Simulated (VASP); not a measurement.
Output of a VASP run:

**OSZICAR**
```
       N       E                     dE             d eps       ncg     rms          rms(c)
DAV:   1    -0.168527223784E+04   -0.16853E+04   -0.10627E+04   128   0.113E+03
DAV:   2    -0.185740546000E+04   -0.17213E+03   -0.17100E+03   168   0.278E+02
DAV:   3    -0.186735089066E+04   -0.99454E+01   -0.99313E+01   224   0.646E+01
DAV:   4    -0.186748779593E+04   -0.13691E+00   -0.13685E+00   160   0.751E+00
DAV:   5    -0.250706781420E+02    0.18424E+04   -0.75029E+00   144   0.229E+01    0.154E+01
DAV:   6    -0.222494370808E+02    0.28212E+01   -0.74284E+00   128   0.163E+01    0.828E+00
DAV:   7    -0.223129545529E+02   -0.63517E-01   -0.25671E+00   160   0.792E+00    0.435E+00
DAV:   8    -0.223216072228E+02   -0.86527E-02   -0.18575E-01   176   0.245E+00    0.232E+00
DAV:   9    -0.223019670069E+02    0.19640E-01   -0.92045E-02   160   0.169E+00    0.110E+00
DAV:  10    -0.223040522058E+02   -0.20852E-02   -0.22425E-02   168   0.814E-01    0.582E-01
DAV:  11    -0.223036782185E+02    0.37399E-03   -0.84953E-04   208   0.242E-01    0.347E-01
DAV:  12    -0.223034236883E+02    0.25453E-03   -0.80937E-04   176   0.191E-01    0.197E-01
DAV:  13    -0.223034461672E+02   -0.22479E-04   -0.25005E-04   176   0.106E-01    0.104E-01
DAV:  14    -0.223034559326E+02   -0.97653E-05   -0.34807E-05   208   0.507E-02    0.578E-02
DAV:  15    -0.223034658992E+02   -0.99666E-05   -0.19671E-05   176   0.331E-02    0.335E-02
DAV:  16    -0.223034735127E+02   -0.76135E-05   -0.55312E-06   176   0.185E-02    0.209E-02
DAV:  17    -0.223034775324E+02   -0.40197E-05   -0.13776E-06   144   0.108E-02    0.133E-02
DAV:  18    -0.223034796789E+02   -0.21465E-05   -0.75304E-07   128   0.804E-03    0.882E-03
DAV:  19    -0.223034808227E+02   -0.11438E-05   -0.31401E-07   120   0.503E-03    0.582E-03
DAV:  20    -0.223034814402E+02   -0.61743E-06   -0.15225E-07   120   0.351E-03
   1 F= -.22303481E+02 E0= -.22303481E+02  d E =-.644337E-17
```

OUTCAR:
```
------------------------ aborting loop because EDIFF is reached ----------------------------------------
  FORCE on cell =-STRESS in cart. coord.  units (eV):
  Direction    XX          YY          ZZ          XY          YZ          ZX
  --------------------------------------------------------------------------------------
  Total        3.6412233      3.6412238     -0.1116240      0.0000000      0.0000000     -0.0000000
  in kB       77.1926871     77.1926978     -2.3663909      0.0000000      0.0000000     -0.0000000
  external PRESSURE =      50.6729980 kB  Pullay stress =       0.0000000 kB
  volume of cell :       75.58
      direct lattice vectors                 reciprocal lattice vectors
     1.885000000 -3.264916000  0.000000000     0.265251989 -0.153143297  0.000000000
     1.885000000  3.264916000  0.000000000     0.265251989  0.153143297  0.000000000
     0.000000000  0.000000000  6.140000000     0.000000000  0.000000000  0.162866450
  FREE ENERGIE OF THE ION-ELECTRON SYSTEM (eV)
  ---------------------------------------------------
  free  energy   TOTEN  =       -22.3034814402 eV

  energy  without entropy=      -22.3034814402  energy(sigma->0) =      -22.30348144

  exchange ACFDT corr.  =         0.00000000  see jH, gK, PRB 81, 115126
```
(Selected blocks of OUTCAR.)

POSCAR:
```
ZrSe2
1
    1.8850000000    -3.2649160000     0.0000000000
    1.8850000000     3.2649160000     0.0000000000
    0.0000000000     0.0000000000     6.1400000000
Zr Se
1 2
Direct
  0.0000000000   0.0000000000   0.0000000000
  0.3333330000   0.6666670000   0.2550000000
  0.6666670000   0.3333330000   0.7450000000
```

Question: Reconstruct the remaining input files.

Answer: Several could match; the one computed here: the input of the run itself, HSE06 screened hybrid, plane waves, VASP's PBE PAW potentials (set 64).

File KPOINTS:
```
Automatic mesh
0
Gamma
2 2 2
0 0 0
```

INCAR:
```
! general
SYSTEM  =ZrSe2
PREC    =Accurate
ENCUT   =400   ! plane-wave cut-off (eV)
LREAL   =.FALSE.
LASPH   =.TRUE.   ! aspherical one-centre terms
ISYM    =3

! electronic loop
EDIFF   =1E-6   ! SCF stop (eV)
NELM    =100   ! most electronic steps
ALGO    =Normal   ! blocked Davidson
LMAXMIX =4   ! l cut-off of mixed one-centre charges

! smearing
ISMEAR  =0   ! Gaussian
SIGMA   =0.05

! functional
GGA     =PE
LHFCALC =.TRUE.
AEXX    =0.25
HFSCREEN=0.2   ! 1/Angstrom
PRECFOCK=Fast

! ions
ISIF    =2

! output
LWAVE   =.FALSE.
LCHARG  =.FALSE.
```

POTCAR, in this order: Zr_sv Se (PBE.64 set). Program: vasp_std.

The compound is ZrSe2 in the 1T layered structure. The cell was not relaxed at this level. The k-mesh is coarse (spacing up to 0.96 per Å, 2π included), so the numbers may not be converged in it.
